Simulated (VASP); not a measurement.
Output of a VASP run:

### OSZICAR
```
...
DAV:   1    -0.194664465100E+02   -0.82088E-03   -0.21525E-02  2088   0.155E+00    0.214E-01
DAV:   2    -0.194663628863E+02    0.83624E-04   -0.13491E-02  2000   0.944E-01    0.153E-01
DAV:   3    -0.194658459271E+02    0.51696E-03   -0.52039E-03  2072   0.480E-01    0.451E-02
DAV:   4    -0.194658100737E+02    0.35853E-04   -0.31537E-04  2072   0.153E-01    0.170E-02
DAV:   5    -0.194658164278E+02   -0.63541E-05   -0.21880E-05  2072   0.351E-02    0.889E-03
DAV:   6    -0.194658194509E+02   -0.30231E-05   -0.64497E-06  2032   0.116E-02    0.508E-03
DAV:   7    -0.194658205728E+02   -0.11219E-05   -0.11839E-06  1136   0.897E-03    0.150E-03
DAV:   8    -0.194658204788E+02    0.93974E-07   -0.41718E-07   832   0.511E-03
   8 F= -.19465820E+02 E0= -.19465788E+02  d E =-.194927E-03
       N       E                     dE             d eps       ncg     rms          rms(c)
DAV:   1    -0.194718868513E+02   -0.60663E-02   -0.19329E-01  2088   0.466E+00    0.640E-01
DAV:   2    -0.194710750296E+02    0.81182E-03   -0.11898E-01  1992   0.281E+00    0.463E-01
DAV:   3    -0.194665010316E+02    0.45740E-02   -0.47773E-02  2064   0.145E+00    0.142E-01
DAV:   4    -0.194661484424E+02    0.35259E-03   -0.31491E-03  2136   0.483E-01    0.522E-02
DAV:   5    -0.194662005244E+02   -0.52082E-04   -0.20616E-04  2040   0.112E-01    0.259E-02
DAV:   6    -0.194662252505E+02   -0.24726E-04   -0.58959E-05  2632   0.336E-02    0.157E-02
DAV:   7    -0.194662324774E+02   -0.72269E-05   -0.92908E-06  1696   0.267E-02    0.424E-03
DAV:   8    -0.194662322633E+02    0.21413E-06   -0.39278E-06  1720   0.126E-02
   9 F= -.19466232E+02 E0= -.19466192E+02  d E =-.606711E-03
       N       E                     dE             d eps       ncg     rms          rms(c)
DAV:   1    -0.194888178780E+02   -0.22585E-01   -0.77566E-01  2096   0.935E+00    0.128E+00
DAV:   2    -0.194854392399E+02    0.33786E-02   -0.46171E-01  1984   0.554E+00    0.941E-01
DAV:   3    -0.194675179117E+02    0.17921E-01   -0.19630E-01  2080   0.293E+00    0.305E-01
DAV:   4    -0.194659055924E+02    0.16123E-02   -0.14501E-02  2160   0.103E+00    0.109E-01
DAV:   5    -0.194661108359E+02   -0.20524E-03   -0.89847E-04  2016   0.246E-01    0.500E-02
DAV:   6    -0.194662084007E+02   -0.97565E-04   -0.23824E-04  2616   0.662E-02    0.326E-02
DAV:   7    -0.194662345801E+02   -0.26179E-04   -0.39244E-05  1848   0.557E-02    0.740E-03
DAV:   8    -0.194662348404E+02   -0.26030E-06   -0.17088E-05  2280   0.259E-02    0.463E-03
DAV:   9    -0.194662353200E+02   -0.47964E-06   -0.15916E-06  1064   0.104E-02
  10 F= -.19466235E+02 E0= -.19466174E+02  d E =-.609768E-03
       N       E                     dE             d eps       ncg     rms          rms(c)
DAV:   1    -0.194719181146E+02   -0.56833E-02   -0.18754E-01  2096   0.461E+00    0.645E-01
DAV:   2    -0.194716559201E+02    0.26219E-03   -0.12730E-01  2016   0.289E+00    0.469E-01
DAV:   3    -0.194665866745E+02    0.50692E-02   -0.46866E-02  2096   0.145E+00    0.126E-01
DAV:   4    -0.194663061932E+02    0.28048E-03   -0.22956E-03  2040   0.413E-01    0.456E-02
DAV:   5    -0.194663526666E+02   -0.46473E-04   -0.19454E-04  2096   0.903E-02    0.291E-02
DAV:   6    -0.194663714995E+02   -0.18833E-04   -0.60124E-05  2568   0.414E-02    0.152E-02
DAV:   7    -0.194663762478E+02   -0.47483E-05   -0.10460E-05  2008   0.247E-02    0.491E-03
DAV:   8    -0.194663762567E+02   -0.88744E-08   -0.41575E-06  1576   0.114E-02
  11 F= -.19466376E+02 E0= -.19466326E+02  d E =-.750705E-03
```

OUTCAR:
```
------------------------ aborting loop because EDIFF is reached ----------------------------------------
  FORCE on cell =-STRESS in cart. coord.  units (eV):
  Direction    XX          YY          ZZ          XY          YZ          ZX
  --------------------------------------------------------------------------------------
  Total       -0.0460135     -0.0460135     -0.0363236     -0.0000000      0.0000000     -0.0000000
  in kB       -1.1866107     -1.1866108     -0.9367251     -0.0000000      0.0000000     -0.0000000
  external PRESSURE =      -1.1033155 kB  Pullay stress =       0.0000000 kB
  volume of cell :       62.13
      direct lattice vectors                 reciprocal lattice vectors
     3.481683576  0.000000000  0.000000000     0.287217370  0.165825022 -0.000000000
    -1.740841788  3.015226492 -0.000000000    -0.000000000  0.331650044  0.000000000
     0.000000000 -0.000000000  5.918049176    -0.000000000  0.000000000  0.168974601
  FREE ENERGIE OF THE ION-ELECTRON SYSTEM (eV)
  ---------------------------------------------------
  free  energy   TOTEN  =       -19.4663762567 eV

  energy  without entropy=      -19.4662262696  energy(sigma->0) =      -19.46632626

 reached required accuracy - stopping structural energy minimisation
```
(Selected blocks of OUTCAR.)

POSCAR:
```
TiSe2
1
    3.4738505263     0.0000000000    -0.0000000000
   -1.7369252631     3.0084428714    -0.0000000000
    0.0000000000     0.0000000000     6.0229590557
Ti Se
1 2
Direct
  0.0000000000   1.0000000000   1.0000000000
  0.3333330000   0.6666670000   0.2568577419
  0.6666670000   0.3333330000   0.7431422581
```

Question: Write an INCAR and KPOINTS that could have produced this output.

Answer: Several could match; the one computed here: the input of the run itself, PBEsol GGA, plane waves, VASP's PBE PAW potentials (set 64).

INCAR:
```
! general
SYSTEM  = TiSe2
PREC    = Accurate
ENCUT   = 480   ! plane-wave cut-off (eV)
LREAL   = .FALSE.   ! projection in real space or not
LASPH   = .TRUE.

! electronic loop
EDIFF   = 1E-6   ! SCF stop (eV)
NELM    = 100   ! most electronic steps
ALGO    = Normal   ! blocked Davidson
LMAXMIX = 4

! smearing
ISMEAR  = 1   ! Methfessel-Paxton
SIGMA   = 0.1

! functional
GGA     = PS

! ions
IBRION  = 2   ! conjugate gradients
NSW     = 60   ! most ionic steps
ISIF    = 3   ! ions, shape and volume
EDIFFG  = -0.02

! output
LWAVE   = .FALSE.
LCHARG  = .FALSE.
```

### KPOINTS
```
Automatic mesh
0
Gamma
9 9 5
0 0 0
```

POTCAR, in this order: Ti_sv Se (PBE.64 set). Program: vasp_std.

Without a dispersion term in the relaxation, distances and binding between the weakly bound layers, chains or molecules are unreliable, and so is what depends on them.

The compound is TiSe2 in the 1T layered structure. This run relaxes it. Symmetry was kept, so distortions that lower it aren't found. The start is the result of an earlier pass.
